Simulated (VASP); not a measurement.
Level of theory: HSE06 screened hybrid, VASP's PBE PAW potentials (set 64) (plane waves; VASP).

A VASP calculation is set up with these files.

**INCAR**
```
SYSTEM = EuS
PREC = Accurate; ENCUT = 520; LREAL = .False.
LASPH = .True.; ISYM = 3
EDIFF = 1E-6; NELM = 60; ALGO = Normal
LMAXMIX = 6
ISMEAR = 0; SIGMA = 0.05
GGA = PE; LHFCALC = .True.; AEXX = 0.25
HFSCREEN = 0.2; PRECFOCK = Fast
ISIF = 2
LWAVE = .False.; LCHARG = .False.
```

POSCAR:
```
EuS
4.1961120
  0.0000000000   0.7071067829   0.7071067829
  0.7071067829   0.0000000000   0.7071067829
  0.7071067829   0.7071067829   0.0000000000
Eu S
1 1
Cart
  0.0000000000   0.0000000000   0.0000000000
  0.7071067829   0.7071067829   0.7071067829
```

File KPOINTS:
```
Automatic mesh
0
Gamma
6 6 6
0 0 0
```

POTCAR, in this order: Eu_2 S (PBE.64 set). Program: vasp_std. Read from the step before: WAVECAR.

Output of the run:

File OUTCAR:
```
 ion  position               nearest neighbor table
   1  0.000  0.000  0.000-   2 2.97   2 2.97   2 2.97   2 2.97   2 2.97   2 2.97
   2  0.500  0.500  0.500-   1 2.97   1 2.97   1 2.97   1 2.97   1 2.97   1 2.97
  LATTYP: Found a face centered cubic cell.
 ALAT       =     5.9341985142
 Subroutine PRICEL returns:
 Original cell was already a primitive cell.
 Subroutine GETGRP returns: Found 48 space group operations
The static configuration has the point symmetry O_h .
The dynamic configuration has the point symmetry O_h .
 Subroutine INISYM returns: Found 48 space group operations
 Subroutine IBZKPT returns following result:
 Found     16 irreducible k-points:

 Following reciprocal coordinates:
            Coordinates               Weight
  0.000000  0.000000  0.000000      1.000000
  0.166667  0.000000  0.000000      8.000000
  0.333333  0.000000  0.000000      8.000000
  0.500000  0.000000  0.000000      4.000000
  0.166667  0.166667  0.000000      6.000000
  0.333333  0.166667  0.000000     24.000000
  0.500000  0.166667  0.000000     24.000000
 -0.333333  0.166667  0.000000     24.000000
 -0.166667  0.166667  0.000000     12.000000
...
```

File OSZICAR:
```
       N       E                     dE             d eps       ncg     rms          rms(c)
DAV:   1    -0.121127954684E+02   -0.12113E+02   -0.22475E-01   481   0.391E+00    0.102E+00
DAV:   2    -0.121153850823E+02   -0.25896E-02   -0.46883E-03   531   0.593E-01    0.714E-01
DAV:   3    -0.121152673306E+02    0.11775E-03   -0.12775E-04   575   0.112E-01    0.413E-01
DAV:   4    -0.121152099473E+02    0.57383E-04   -0.36099E-05   581   0.518E-02    0.234E-01
DAV:   5    -0.121151940700E+02    0.15877E-04   -0.14187E-05   589   0.319E-02    0.130E-01
DAV:   6    -0.121151905644E+02    0.35057E-05   -0.35147E-06   548   0.177E-02    0.699E-02
DAV:   7    -0.121151897033E+02    0.86103E-06   -0.10250E-06   263   0.113E-02
   1 F= -.12115190E+02 E0= -.12115190E+02  d E =-.129249E-14
```

**OUTCAR**
```
------------------------ aborting loop because EDIFF is reached ----------------------------------------
  FORCE on cell =-STRESS in cart. coord.  units (eV):
  Direction    XX          YY          ZZ          XY          YZ          ZX
  --------------------------------------------------------------------------------------
  Total       -0.9023629     -0.9023629     -0.9023629     -0.0000000      0.0000000      0.0000000
  in kB      -27.6735962    -27.6735962    -27.6735962     -0.0000000      0.0000000      0.0000000
  external PRESSURE =     -27.6735962 kB  Pullay stress =       0.0000000 kB
  volume of cell :       52.24
      direct lattice vectors                 reciprocal lattice vectors
     0.000000000  2.967099257  2.967099257    -0.168514754  0.168514754  0.168514754
     2.967099257  0.000000000  2.967099257     0.168514754 -0.168514754  0.168514754
     2.967099257  2.967099257  0.000000000     0.168514754  0.168514754 -0.168514754
  FREE ENERGIE OF THE ION-ELECTRON SYSTEM (eV)
  ---------------------------------------------------
  free  energy   TOTEN  =       -12.1151897033 eV

  energy  without entropy=      -12.1151897033  energy(sigma->0) =      -12.11518970

  exchange ACFDT corr.  =         0.00000000  see jH, gK, PRB 81, 115126
```
(Selected blocks of OUTCAR.)

The 4f electrons are frozen in the core of the lanthanide potential, so 4f levels, which can set the real gap, and their magnetism are missing.

The compound is EuS in the rock salt structure. This cell is one point of a volume scan, at 1.03 of the reference volume. The cell's shape comes from a PBE relaxation.
